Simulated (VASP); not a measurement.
# A VASP study of YSi2Ni2 (PBEsol): structure first, properties next, part 2 of 8

Wanted: the relaxed cell of YSi2Ni2 and its properties. The start is a cell from a database of measured crystal structures.

VASP 6.6.1, plane waves and PAW; the level of theory is named at each step.

So far. Step 2 (Magnetic order: ferromagnetic): The moments fall under 0.1 μB, and the mesh shows no gap.

## Step 3: Magnetic order: antiferromagnetic within the cell

This step: PBEsol, spin-polarised from an antiferromagnetic start; plane waves and PAW (Y_sv, Si, Ni) (VASP 6.6.1).

Next, a pattern with opposite moments.

INCAR reads:

```
SYSTEM = YSi2Ni2
PREC = Accurate
ENCUT = 400
EDIFF = 1E-06
NELM = 100
ISMEAR = 1
SIGMA = 0.2
LREAL = .FALSE.
ALGO = Normal
GGA = PS
NBANDS = 28
ISPIN = 2
MAGMOM = 0 0 0 1 -1
LASPH = .TRUE.
LMAXMIX = 4
LORBIT = 11
LWAVE = .FALSE.
LCHARG = .FALSE.
KPAR = 8
ISIF = 2
```

POSCAR reads:

```
YSi2Ni2
1.0
   -3.9590000000      0.0000000000      0.0000000000
    0.0000000000      3.9590000000      0.0000000000
    1.9795000000     -1.9795000000     -4.7750000000
Y Si Ni
1 2 2
Direct
    0.0000000000      0.0000000000      0.0000000000
    0.6300000000      0.6300000000      0.2600000000
    0.3700000000      0.3700000000      0.7400000000
    0.7500000000      0.2500000000      0.5000000000
    0.2500000000      0.7500000000      0.5000000000
```

KPOINTS reads:

```
Automatic mesh
0
Gamma
6 6 6
0 0 0
```

PAW data sets: Y_sv, Si and Ni (PBE family, release 64).

Started as:

```console
$ mpirun -np 8 vasp_std
```

Log:

```text
[banner, memory and clock lines left out]
running    8 mpi-ranks, on    1 nodes
 distrk:  each k-point on    1 cores,    8 groups
 distr:  one band on    1 cores,    1 groups

 POSCAR found type information on POSCAR Y SiNi
 POSCAR found :  3 types and       5 ions
 [... a notice as in an earlier step ...]

 [... a notice as in an earlier step ...]

 LDA part: xc-table for (Slater+PW92), standard interpolation
 POSCAR, INCAR and KPOINTS ok, starting setup
 FFT: planning ... GRIDC
 FFT: planning ... GRID_SOFT
 FFT: planning ... GRID
 WAVECAR not read
 entering main loop
       N       E                     dE             d eps       ncg     rms          rms(c)
DAV:   1     0.207330369634E+03    0.20733E+03   -0.14838E+04  3360   0.124E+03
DAV:   2    -0.250914475347E+02   -0.23242E+03   -0.22381E+03  3408   0.307E+02
DAV:   3    -0.389414169994E+02   -0.13850E+02   -0.13487E+02  4104   0.810E+01
DAV:   4    -0.395920253646E+02   -0.65061E+00   -0.64630E+00  5328   0.149E+01
DAV:   5    -0.396020957351E+02   -0.10070E-01   -0.10064E-01  4260   0.175E+00    0.399E+01
DAV:   6    -0.490133181117E+02   -0.94112E+01   -0.10403E+02  3992   0.151E+02    0.359E+01
DAV:   7    -0.350860434235E+02    0.13927E+02   -0.37988E+01  4260   0.988E+01    0.151E+01
DAV:   8    -0.359450170260E+02   -0.85897E+00   -0.83450E+00  5368   0.283E+01    0.157E+01
DAV:   9    -0.351892452693E+02    0.75577E+00   -0.35870E+00  4380   0.261E+01    0.481E+00
DAV:  10    -0.352078438171E+02   -0.18599E-01   -0.20395E-01  4952   0.543E+00    0.213E+00
DAV:  11    -0.352029919967E+02    0.48518E-02   -0.16872E-02  4976   0.191E+00    0.115E+00
DAV:  12    -0.352025390882E+02    0.45291E-03   -0.23277E-03  4976   0.607E-01    0.580E-01
DAV:  13    -0.352012014751E+02    0.13376E-02   -0.19941E-03  5064   0.599E-01    0.187E-01
DAV:  14    -0.352010797686E+02    0.12171E-03   -0.48378E-04  5260   0.206E-01    0.103E-01
DAV:  15    -0.352010484604E+02    0.31308E-04   -0.41562E-05  5392   0.695E-02    0.662E-02
DAV:  16    -0.352010338986E+02    0.14562E-04   -0.11493E-05  4620   0.435E-02    0.363E-02
DAV:  17    -0.352010272670E+02    0.66317E-05   -0.12677E-05  4736   0.452E-02    0.763E-03
DAV:  18    -0.352010271916E+02    0.75403E-07   -0.19511E-06  2440   0.107E-02
   1 F= -.35201027E+02 E0= -.35202181E+02  d E =0.346197E-02  mag=    -0.0000
```

Wall time 34 s (8 MPI ranks of Intel Xeon Platinum 8259CL at 2.50GHz (Skylake/Cascade Lake), shared host); peak memory 2.1 GiB.

Parts of OUTCAR (step 3):

```text
The static configuration has the point symmetry D_4h.

 Found     30 irreducible k-points:

   k-points           NKPTS =     30   k-points in BZ     NKDIM =     30   number of bands    NBANDS=     28

   NELECT =      39.0000    total number of electrons

 E-fermi :   7.7044

 spin component 1
 k-point     1 :       0.0000    0.0000    0.0000
  band No.  band energies     occupation
    ...
     16       6.2248      1.00000
     17       6.4110      1.00000
     18       6.4110      1.00000
     19       6.8501      1.00000
     20       7.2331      1.00215
     21       9.6488     -0.00000
     22       9.6488     -0.00000
     23      10.7577     -0.00000
     24      11.1861     -0.00000
     25      12.2716      0.00000
    ...

 k-point     2 :       0.1667    0.0000    0.0000
  band No.  band energies     occupation
    ...
     16       6.1294      1.00000
     17       6.1418      1.00000
     18       6.3394      1.00000
     19       7.1742      1.00057
     20       7.3355      1.01278
     21       8.8438     -0.00000
     22       9.5814     -0.00000
     23      11.3855     -0.00000
     24      12.0054      0.00000
     25      12.3079      0.00000
    ...

 k-point     3 :       0.3333    0.0000    0.0000
  band No.  band energies     occupation
    ...
     15       5.7822      1.00000
     16       5.8162      1.00000
     17       5.9910      1.00000
     18       6.3988      1.00000
     19       7.6705      0.64122
     20       7.7114      0.47022
     21       8.8547     -0.00000
     22      10.2961     -0.00000
     23      10.5443     -0.00000
     24      11.8123      0.00000
    ...

 k-point     4 :       0.5000    0.0000   -0.0000
  band No.  band energies     occupation
    ...
     15       5.5418      1.00000
     16       5.5756      1.00000
     17       5.9584      1.00000
     18       6.3189      1.00000
     19       7.5372      0.99867
     20       9.0165     -0.00000
     21       9.2640     -0.00000
     22      10.1387     -0.00000
     23      10.2536     -0.00000
     24      11.4334     -0.00000
    ...

  Total       -1.4487589     -1.4487589     -2.2536104      0.0000000      0.0000000      0.0000000
  in kB      -31.0143249    -31.0143249    -48.2441917      0.0000000      0.0000000      0.0000000
  external PRESSURE =     -36.7576138 kB  Pullay stress =       0.0000000 kB

 POSITION                                       TOTAL-FORCE (eV/Angst)
 -----------------------------------------------------------------------------------
      0.00000      0.00000      0.00000        -0.000000      0.000000      0.000000
     -1.97950      1.97950     -1.24150         0.000000     -0.000000      0.237420
      0.00000     -0.00000     -3.53350        -0.000000      0.000000     -0.237420
     -1.97950      0.00000     -2.38750         0.000000     -0.000000      0.000000
      0.00000      1.97950     -2.38750        -0.000000      0.000000      0.000000
 -----------------------------------------------------------------------------------
    total drift:                               -0.000000      0.000000     -0.000000

  FREE ENERGIE OF THE ION-ELECTRON SYSTEM (eV)
  ---------------------------------------------------
  free  energy   TOTEN  =       -35.2010271916 eV

  energy  without entropy=      -35.2044891642  energy(sigma->0) =      -35.20218118

 total charge
# of ion       s       p       d       f       tot
--------------------------------------------------
    1        2.169   6.379   1.027   0.041   9.615
    2        0.752   0.917   0.000   0.000   1.669
    3        0.752   0.917   0.000   0.000   1.669
    4        0.501   0.577   8.435   0.000   9.512
    5        0.501   0.577   8.435   0.000   9.512
--------------------------------------------------
tot          4.674   9.366  17.897   0.041  31.978

 magnetization (x)
# of ion       s       p       d       f       tot
--------------------------------------------------
    1        0.000   0.000   0.000   0.000   0.000
    2        0.000   0.000   0.000   0.000   0.000
    3        0.000   0.000   0.000   0.000   0.000
    4        0.000   0.000  -0.000   0.000  -0.000
    5       -0.000  -0.000   0.000   0.000   0.000
--------------------------------------------------
tot          0.000   0.000   0.000   0.000   0.000

[... 7 parts as in an earlier step ...]

[... 4 further parts left out ...]
```

At this level the cell is under a tension of 3.7 GPa, so at these settings it is away from equilibrium.

Numbers from this step:

- bands: 28
- Fermi energy: 7.704 eV
- pressure: -3.676 GPa

Force by atom:

```tsv
atom	x (eV/Å)	y (eV/Å)	z (eV/Å)	size
Y1	0.000	0.000	0.000	0.000
Si2	0.000	0.000	0.237	0.237
Si3	0.000	0.000	-0.237	0.237
Ni4	0.000	0.000	0.000	0.000
Ni5	0.000	0.000	0.000	0.000
```

The energy lies +0.0 meV an atom from the first pattern, a difference of sampling, since both runs hold the same state. The moments fall under 0.1 μB, and the mesh shows no gap.

## Step 4: Magnetic order: antiferromagnetic, q = (0, 0, 1/2)

System of this step: YSi2Ni2. Symmetry: I4/mmm, No. 139, tetragonal system. The conventional cell has a = 3.959 Å, b = 3.959 Å, c = 9.550 Å, α = 90.00°, β = 90.00°, γ = 90.00°. Nearest to Y lie 10 Si at 3.06 to 3.53 Å and 8 Ni at 3.10 Å. Nearest to Si lie 4 Ni at 2.29 Å and 1 Si at 2.48 Å and 5 Y at 3.06 to 3.53 Å. Nearest to Ni lie 4 Si at 2.29 Å and 4 Ni at 2.80 Å and 4 Y at 3.10 Å. Farther neighbours are not listed.

Next, a pattern with opposite moments, which needs a doubled cell; q is given in the reciprocal vectors of the primitive cell.

Edit INCAR of step 3 so:

```diff
@@ -10,5 +10,5 @@
 GGA = PS
-NBANDS = 28
+NBANDS = 54
 ISPIN = 2
-MAGMOM = 0 0 0 1 -1
+MAGMOM = 0 0 0 0 0 0 1 -1 1 -1
 LASPH = .TRUE.
```

POSCAR reads:

```
YSi2Ni2
1.0
   -3.9590000000      0.0000000000      0.0000000000
    0.0000000000      3.9590000000      0.0000000000
    3.9590000000     -3.9590000000     -9.5500000000
Y Si Ni
2 4 4
Direct
    0.0000000000      0.0000000000      0.0000000000
    0.0000000000      0.0000000000      0.5000000000
    0.6300000000      0.6300000000      0.1300000000
    0.6300000000      0.6300000000      0.6300000000
    0.3700000000      0.3700000000      0.3700000000
    0.3700000000      0.3700000000      0.8700000000
    0.7500000000      0.2500000000      0.2500000000
    0.7500000000      0.2500000000      0.7500000000
    0.2500000000      0.7500000000      0.2500000000
    0.2500000000      0.7500000000      0.7500000000
```

KPOINTS is that of step 3.

Started as:

```console
$ mpirun -np 8 vasp_std
```

Log:

```text
[banner, memory and clock lines left out]
running    8 mpi-ranks, on    1 nodes
 distrk:  each k-point on    1 cores,    8 groups
 distr:  one band on    1 cores,    1 groups

 POSCAR found type information on POSCAR Y SiNi
 POSCAR found :  3 types and      10 ions
 [... a notice as in an earlier step ...]

 [... a notice as in an earlier step ...]

 LDA part: xc-table for (Slater+PW92), standard interpolation
 POSCAR, INCAR and KPOINTS ok, starting setup
 FFT: planning ... GRIDC
 FFT: planning ... GRID_SOFT
 FFT: planning ... GRID
 WAVECAR not read
 entering main loop
       N       E                     dE             d eps       ncg     rms          rms(c)
DAV:   1     0.526913181162E+03    0.52691E+03   -0.28224E+04  8640   0.131E+03
DAV:   2    -0.255207570939E+02   -0.55243E+03   -0.52577E+03  8700   0.353E+02
DAV:   3    -0.756619164511E+02   -0.50141E+02   -0.47329E+02 10386   0.113E+02
DAV:   4    -0.793587340765E+02   -0.36968E+01   -0.36531E+01 14482   0.241E+01
DAV:   5    -0.794977211494E+02   -0.13899E+00   -0.13877E+00 12808   0.408E+00    0.563E+01
DAV:   6    -0.976073147234E+02   -0.18110E+02   -0.19793E+02 10260   0.159E+02    0.521E+01
DAV:   7    -0.696090923079E+02    0.27998E+02   -0.85737E+01 12018   0.110E+02    0.213E+01
DAV:   8    -0.734979569981E+02   -0.38889E+01   -0.23243E+01 13322   0.331E+01    0.266E+01
DAV:   9    -0.700639331346E+02    0.34340E+01   -0.14736E+01 11466   0.411E+01    0.104E+01
DAV:  10    -0.703884216307E+02   -0.32449E+00   -0.10868E+00 11010   0.722E+00    0.740E+00
DAV:  11    -0.704105693077E+02   -0.22148E-01   -0.33854E-01 11500   0.695E+00    0.418E+00
DAV:  12    -0.704084816628E+02    0.20876E-02   -0.93782E-02 13844   0.189E+00    0.188E+00
DAV:  13    -0.704037839892E+02    0.46977E-02   -0.10358E-02 13002   0.814E-01    0.811E-01
DAV:  14    -0.704080307083E+02   -0.42467E-02   -0.93646E-03 11854   0.952E-01    0.588E-01
DAV:  15    -0.704068165371E+02    0.12142E-02   -0.13528E-03 13062   0.344E-01    0.345E-01
DAV:  16    -0.704062134016E+02    0.60314E-03   -0.93475E-04 13356   0.290E-01    0.132E-01
DAV:  17    -0.704061561573E+02    0.57244E-04   -0.29592E-04 13192   0.123E-01    0.489E-02
DAV:  18    -0.704061684252E+02   -0.12268E-04   -0.79940E-05 11978   0.101E-01    0.452E-02
DAV:  19    -0.704061563251E+02    0.12100E-04   -0.44645E-05 11580   0.712E-02    0.242E-02
DAV:  20    -0.704061581640E+02   -0.18390E-05   -0.38071E-06  8380   0.225E-02    0.194E-02
DAV:  21    -0.704061565684E+02    0.15956E-05   -0.25462E-06  6876   0.212E-02    0.791E-03
DAV:  22    -0.704061565441E+02    0.24339E-07   -0.98651E-07  5826   0.507E-03
   1 F= -.70406157E+02 E0= -.70407889E+02  d E =0.519796E-02  mag=    -0.0000
```

The job ended after 2.5 min (8 MPI ranks; peak memory 4 GiB).

Parts of OUTCAR (step 4):

```text
  LATTYP: Found a simple tetragonal cell.
 ALAT       =     3.9590000000
 C/A-ratio  =     2.4122253094

The static configuration has the point symmetry D_4h.

 Found     40 irreducible k-points:

   k-points           NKPTS =     40   k-points in BZ     NKDIM =     40   number of bands    NBANDS=     54

   dimension x,y,z NGX =    28 NGY =   28 NGZ =   72
   dimension x,y,z NGXF=    56 NGYF=   56 NGZF=  144

   ENCUT  =  400.0 eV  29.40 Ry    5.42 a.u.   6.46  6.46 18.05*2*pi/ulx,y,z

   NELECT =      78.0000    total number of electrons

 E-fermi :   7.6905

 spin component 1
 k-point     1 :       0.0000    0.0000    0.0000
  band No.  band energies     occupation
    ...
     34       6.8011      1.00000
     35       6.8011      1.00000
     36       6.8423      1.00000
     37       6.8425      1.00000
     38       7.2337      1.00287
     39       8.1390     -0.00338
     40       8.1578     -0.00233
     41       9.6487     -0.00000
     42       9.6487     -0.00000
     43      10.5898     -0.00000
    ...

 k-point     2 :       0.1667    0.0000    0.0000
  band No.  band energies     occupation
    ...
     34       6.3139      1.00000
     35       6.3383      1.00000
     36       7.1742      1.00080
     37       7.3305      1.01443
     38       7.3350      1.01531
     39       8.1774     -0.00154
     40       8.5738     -0.00000
     41       8.8431     -0.00000
     42       9.5813     -0.00000
     43       9.7888     -0.00000
    ...

 k-point     3 :       0.3333    0.0000    0.0000
  band No.  band energies     occupation
    ...
     34       5.9899      1.00000
     35       6.3974      1.00000
     36       7.0705      1.00005
     37       7.5358      0.98305
     38       7.6680      0.59443
     39       7.7109      0.41408
     40       8.7833     -0.00000
     41       8.8526     -0.00000
     42       9.5364     -0.00000
     43       9.8463     -0.00000
    ...

 k-point     4 :       0.5000    0.0000   -0.0000
  band No.  band energies     occupation
    ...
     34       5.9575      1.00000
     35       6.3174      1.00000
     36       6.3174      1.00000
     37       7.5353      0.98370
     38       7.5353      0.98370
     39       9.0155     -0.00000
     40       9.0155     -0.00000
     41       9.2638     -0.00000
     42       9.2638     -0.00000
     43      10.1363     -0.00000
    ...

  Total       -3.0890892     -3.0890892     -4.2421682      0.0000000     -0.0000000      0.0000000
  in kB      -33.0648580    -33.0648580    -45.4071336      0.0000000     -0.0000000      0.0000000
  external PRESSURE =     -37.1789499 kB  Pullay stress =       0.0000000 kB

  energy-cutoff  :      400.00
  volume of cell :      149.68
      direct lattice vectors                 reciprocal lattice vectors
    -3.959000000  0.000000000  0.000000000    -0.252589038  0.000000000 -0.104712042
     0.000000000  3.959000000  0.000000000     0.000000000  0.252589038 -0.104712042
     3.959000000 -3.959000000 -9.550000000     0.000000000  0.000000000 -0.104712042

 POSITION                                       TOTAL-FORCE (eV/Angst)
 -----------------------------------------------------------------------------------
      0.00000      0.00000      0.00000         0.000000     -0.000000      0.000000
      1.97950     -1.97950     -4.77500         0.000000     -0.000000      0.000000
     -1.97950      1.97950     -1.24150        -0.000000      0.000000      0.243481
      0.00000      0.00000     -6.01650        -0.000000      0.000000      0.243481
      0.00000      0.00000     -3.53350         0.000000     -0.000000     -0.243481
      1.97950     -1.97950     -8.30850         0.000000     -0.000000     -0.243481
     -1.97950      0.00000     -2.38750         0.000000     -0.000000     -0.000000
      0.00000     -1.97950     -7.16250        -0.000000      0.000000     -0.000000
      0.00000      1.97950     -2.38750         0.000000      0.000000      0.000000
      1.97950      0.00000     -7.16250        -0.000000      0.000000      0.000000
 -----------------------------------------------------------------------------------
    total drift:                               -0.000000      0.000000     -0.000000

  FREE ENERGIE OF THE ION-ELECTRON SYSTEM (eV)
  ---------------------------------------------------
  free  energy   TOTEN  =       -70.4061565441 eV

  energy  without entropy=      -70.4113545018  energy(sigma->0) =      -70.40788920

 total charge
# of ion       s       p       d       f       tot
--------------------------------------------------
    1        2.169   6.379   1.026   0.041   9.615
    2        2.169   6.379   1.026   0.041   9.615
    3        0.752   0.917   0.000   0.000   1.669
    4        0.752   0.917   0.000   0.000   1.669
    5        0.752   0.917   0.000   0.000   1.669
    6        0.752   0.917   0.000   0.000   1.669
    7        0.501   0.577   8.434   0.000   9.512
    8        0.501   0.577   8.434   0.000   9.512
    9        0.501   0.577   8.434   0.000   9.512
   10        0.501   0.577   8.434   0.000   9.512
--------------------------------------------------
tot          9.353  18.732  35.788   0.081  63.954

 magnetization (x)
# of ion       s       p       d       f       tot
--------------------------------------------------
    1        0.000   0.000   0.000   0.000   0.000
    2        0.000   0.000   0.000   0.000   0.000
    3        0.000   0.000   0.000   0.000   0.000
    4       -0.000  -0.000   0.000   0.000  -0.000
    5        0.000   0.000   0.000   0.000   0.000
    6       -0.000  -0.000   0.000   0.000  -0.000
    7        0.000   0.000   0.000   0.000   0.000
    8       -0.000  -0.000  -0.000   0.000  -0.000
    9        0.000   0.000   0.000   0.000   0.000
   10       -0.000  -0.000  -0.000   0.000  -0.000
--------------------------------------------------
tot          0.000   0.000   0.000   0.000   0.000

[... 1 part as in an earlier step ...]

[... 6 further parts left out ...]
```

This step gave:

- SCF cycles: 22
- electrons: 78
- bands: 54
- irreducible k-points: 40
- free energy (TOTEN): -70.4062 eV
- energy at zero smearing: -70.4079 eV
- Fermi energy: 7.691 eV
- pressure: -3.718 GPa

The spin moment in the PAW sphere vanishes on all atoms.

Force by atom:

```tsv
atom	x (eV/Å)	y (eV/Å)	z (eV/Å)	size
Y1	0.000	0.000	0.000	0.000
Y2	0.000	0.000	0.000	0.000
Si3	0.000	0.000	0.243	0.243
Si4	0.000	0.000	0.243	0.243
Si5	0.000	0.000	-0.243	0.243
Si6	0.000	0.000	-0.243	0.243
Ni7	0.000	0.000	0.000	0.000
Ni8	0.000	0.000	0.000	0.000
Ni9	0.000	0.000	0.000	0.000
Ni10	0.000	0.000	0.000	0.000
```

The energy lies -0.4 meV an atom from the first pattern, a difference of sampling, since both runs hold the same state. The moments fall under 0.1 μB, and the mesh shows no gap.

(Part 2 of 8 ends here.)

[Lines on the potential files, build, host, timing and source positions are cut from VASP's logs without a mark.]

[Logs are printed without paths, hosts, clocks, repeated set-up lines and the standing remarks that a program may print on its own settings, such as how far it seeks lower states.]

[Hosts, paths, dates, database ids (printed as entryN), source tags and the programs' standing remarks are cut or masked in the printed files.]

[A measured line is paired with the nearest computed mode of its activity, which favours agreement.]

[In band tables of VASP the shares of atoms and orbitals are scaled to a sum of 1 inside the atoms' spheres.]
